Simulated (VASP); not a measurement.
Data:

```
CELL_PARAMETERS angstrom
      0.00000     2.46425     2.46425
      2.46425     0.00000     2.46425
      2.46425     2.46425     0.00000
ATOMIC_POSITIONS crystal
  Pb 0.00000 0.00000 0.00000
```

All values below come from PBEsol GGA, VASP's PBE PAW potentials (set 64) (plane waves; VASP). Numerical set-up: 480 eV cut-off, 12×12×12 Γ-centred mesh, first-order Methfessel-Paxton smearing of 0.10 eV, potentials Pb_d.

Energy and stress use the plane-wave basis of the starting cell.

The ions, cell shape and volume at an external pressure of 20.0 GPa are relaxed. Predict the relaxed structure.

```
CELL_PARAMETERS angstrom
      0.00000     2.27751     2.27751
      2.27751     0.00000     2.27751
      2.27751     2.27751     0.00000
ATOMIC_POSITIONS crystal
  Pb 0.00000 0.00000 0.00000
```
Space group Fm-3m (225), at a tolerance of 0.03 Å.

How do energy and volume change from the first to the last step?

The energy (σ→0) changes by +319.1 meV/atom and the volume by -21.1 %, in 5 ionic steps.

```tsv
step	E(σ→0) (eV)	max force (eV/Å)	pressure (GPa)	volume (Å³)
1	-3.9826	0.000	0.41	29.93
2	-1.2421	0.000	117.63	16.71
3	-3.7278	0.000	17.03	24.19
4	-3.6884	0.000	18.87	23.83
5	-3.6635	0.000	20.03	23.63
```

The material is Pb, held in the fcc structure under an external pressure of 20 GPa. Real lead is hcp at this pressure, and this run doesn't compare the two phases. Symmetry was kept, so distortions that lower it aren't found.
